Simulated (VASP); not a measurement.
These are PBEsol GGA, VASP's PBE PAW potentials (set 64) (plane waves; VASP) values and carry that method's errors.

A VASP calculation is set up with these files.

**INCAR**
```
SYSTEM = Rb
PREC = Accurate
ENCUT = 400
EDIFF = 1E-8
NELM = 100
ALGO = Normal
LREAL = .FALSE.
LASPH = .TRUE.
ISMEAR = 1
SIGMA = 0.1
GGA = PS
LMAXMIX = 4
LWAVE = .FALSE.
LCHARG = .FALSE.
IBRION = 1
ISIF = 2
NSW = 30
EDIFFG = -0.001
```

**POSCAR**
```
Rb
1.0
 -2.7874384333   2.7874384333   2.7874384333
  2.7874384333  -2.7874384333   2.7874384333
  2.7874384333   2.7874384333  -2.7874384333
Rb
1
direct
  0.0000000000   0.0000000000   0.0000000000
```

File KPOINTS:
```
kpoints
0
Gamma
 8 8 8
0 0 0
```

POTCAR, in this order: Rb_sv (PBE.64 set). Program: vasp_std.

The resulting files:

OSZICAR:
```
       N       E                     dE             d eps       ncg     rms          rms(c)
DAV:   1     0.396990997345E+02    0.39699E+02   -0.29734E+03   464   0.673E+02
DAV:   2     0.961479922636E+00   -0.38738E+02   -0.38507E+02   512   0.133E+02
DAV:   3    -0.973377555294E+00   -0.19349E+01   -0.19129E+01   608   0.330E+01
DAV:   4    -0.101783796149E+01   -0.44460E-01   -0.44451E-01   776   0.457E+00
DAV:   5    -0.101804442192E+01   -0.20646E-03   -0.20646E-03   688   0.260E-01    0.115E+00
DAV:   6    -0.101751070631E+01    0.53372E-03   -0.22936E-03   760   0.318E-01    0.696E-01
DAV:   7    -0.101768847783E+01   -0.17777E-03   -0.40824E-03   632   0.430E-01    0.531E-02
DAV:   8    -0.101776293447E+01   -0.74457E-04   -0.14756E-04   640   0.127E-01    0.146E-02
DAV:   9    -0.101776882557E+01   -0.58911E-05   -0.58081E-06   768   0.215E-02    0.479E-03
DAV:  10    -0.101776854177E+01    0.28380E-06   -0.23861E-06   704   0.102E-02    0.705E-04
DAV:  11    -0.101776856871E+01   -0.26938E-07   -0.68378E-08   712   0.193E-03    0.283E-04
DAV:  12    -0.101776855097E+01    0.17735E-07   -0.43916E-09   600   0.459E-04    0.116E-04
DAV:  13    -0.101776855030E+01    0.67541E-09   -0.46193E-10   320   0.159E-04
   1 F= -.10177686E+01 E0= -.10172660E+01  d E =-.101777E+01
```

File OUTCAR:
```
------------------------ aborting loop because EDIFF is reached ----------------------------------------
  FORCE on cell =-STRESS in cart. coord.  units (eV):
  Direction    XX          YY          ZZ          XY          YZ          ZX
  --------------------------------------------------------------------------------------
  Total       -0.0003986     -0.0003986     -0.0003986      0.0000000      0.0000000      0.0000000
  in kB       -0.0073719     -0.0073719     -0.0073719      0.0000000      0.0000000      0.0000000
  external PRESSURE =      -0.0073719 kB  Pullay stress =       0.0000000 kB
  volume of cell :       86.63
      direct lattice vectors                 reciprocal lattice vectors
    -2.787438433  2.787438433  2.787438433     0.000000000  0.179376159  0.179376159
     2.787438433 -2.787438433  2.787438433     0.179376159  0.000000000  0.179376159
     2.787438433  2.787438433 -2.787438433     0.179376159  0.179376159  0.000000000
 POSITION                                       TOTAL-FORCE (eV/Angst)
 -----------------------------------------------------------------------------------
      0.00000      0.00000      0.00000         0.000000      0.000000     -0.000000
 -----------------------------------------------------------------------------------
    total drift:                                0.000000      0.000000     -0.000000
  FREE ENERGIE OF THE ION-ELECTRON SYSTEM (eV)
  ---------------------------------------------------
  free  energy   TOTEN  =        -1.0177685503 eV

  energy  without entropy=       -1.0162610346  energy(sigma->0) =       -1.01726605

 reached required accuracy - stopping structural energy minimisation
```
(Selected blocks of OUTCAR.)

### OUTCAR
```
 val. band max:        0.0375705258   @ k =   0.2500   0.2500   0.0000

 cond. band min:       0.1324725869   @ k =   0.3750   0.1250   0.0000


 Fermi energy:         0.0924088654

 k-point     1 :       0.0000    0.0000    0.0000
  band No.  band energies     occupation
      1     -28.7740      2.00000
      2     -12.8157      2.00000
      3     -12.8157      2.00000
      4     -12.8157      2.00000
      5      -1.9854      2.00000
      6       3.7808      0.00000
      7       3.7808      0.00000
      8       3.7808      0.00000

 k-point     2 :       0.1250    0.0000    0.0000
  band No.  band energies     occupation
      1     -28.7732      2.00000
      2     -12.8329      2.00000
      3     -12.8213      2.00000
      4     -12.8157      2.00000
      5      -1.7933      2.00000
      6       3.4564      0.00000
      7       3.5332      0.00000
      8       3.9611      0.00000

 k-point     3 :       0.2500    0.0000    0.0000
  band No.  band energies     occupation
      1     -28.7713      2.00000
      2     -12.8738      2.00000
      3     -12.8347      2.00000
      4     -12.8157      2.00000
      5      -1.2466      2.00000
      6       2.5475      0.00000
      7       3.0934      0.00000
      8       4.4883      0.00000

 k-point     4 :       0.3750    0.0000    0.0000
  band No.  band energies     occupation
      1     -28.7694      2.00000
      2     -12.9138      2.00000
      3     -12.8481      2.00000
      4     -12.8158      2.00000
      5      -0.4384      2.00000
      6       1.5995     -0.00000
      7       2.7655      0.00000
      8       4.5770      0.00000

 k-point     5 :       0.5000    0.0000    0.0000
  band No.  band energies     occupation
      1     -28.7686      2.00000
      2     -12.9301      2.00000
      3     -12.8536      2.00000
      4     -12.8158      2.00000
      5       0.2810     -0.02271
      6       0.8726     -0.00000
      7       2.6491      0.00000
...
```

The solid is Rb in the bcc structure, a metal. The "val. band max" and "cond. band min" in OUTCAR are levels of the same partly filled band at two points of the 8×8×8 mesh, on either side of the Fermi level, and not the edges of a gap. It was relaxed first. The start is the result of an earlier pass.
